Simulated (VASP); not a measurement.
OSZICAR of a VASP run on BAs (zinc blende):

### OSZICAR
```
       N       E                     dE             d eps       ncg     rms          rms(c)
DAV:   1     0.127576420749E+02    0.12758E+02   -0.38614E+03   560   0.869E+02
DAV:   2    -0.132253944264E+02   -0.25983E+02   -0.24677E+02   848   0.109E+02
DAV:   3    -0.135942841866E+02   -0.36889E+00   -0.36889E+00   648   0.173E+01
DAV:   4    -0.135947813742E+02   -0.49719E-03   -0.49719E-03   840   0.713E-01
DAV:   5    -0.135947815305E+02   -0.15632E-06   -0.15678E-06   648   0.961E-03    0.489E+00
DAV:   6    -0.129963460112E+02    0.59844E+00   -0.18977E+00   576   0.696E+00    0.236E+00
DAV:   7    -0.129207878408E+02    0.75558E-01   -0.19622E-01   792   0.272E+00    0.854E-01
DAV:   8    -0.129077572711E+02    0.13031E-01   -0.26637E-02   640   0.102E+00    0.112E-01
DAV:   9    -0.129077663470E+02   -0.90759E-05   -0.56897E-04   744   0.193E-01    0.586E-02
DAV:  10    -0.129077729513E+02   -0.66043E-05   -0.10849E-04   600   0.682E-02    0.153E-02
DAV:  11    -0.129077741248E+02   -0.11735E-05   -0.14958E-06   824   0.125E-02    0.129E-02
DAV:  12    -0.129077739355E+02    0.18932E-06   -0.96866E-07   608   0.512E-03    0.142E-03
DAV:  13    -0.129077739367E+02   -0.12172E-08   -0.22670E-08   600   0.153E-03
   1 F= -.12907774E+02 E0= -.12907774E+02  d E =-.129078E+02
```

### Question
Which electronic solver shows in the log?

### Answer
It is blocked Davidson (ALGO = Normal, or the opening steps of other solvers). The INCAR had ALGO = Normal.

### Question
Can the final energy be trusted as converged?

### Answer
Self-consistency was reached. It stopped with EDIFF = 1E-8, NELM = 100, NSW = 30 and EDIFFG = -0.001 after 1 ionic step (LDA (Ceperley-Alder, Perdew-Zunger), plane waves, VASP's LDA PAW potentials (set 64)).

The compound is BAs in the zinc blende structure. This cell is one point of a volume scan, at 1.04 of the reference volume. The start is the result of an earlier pass.
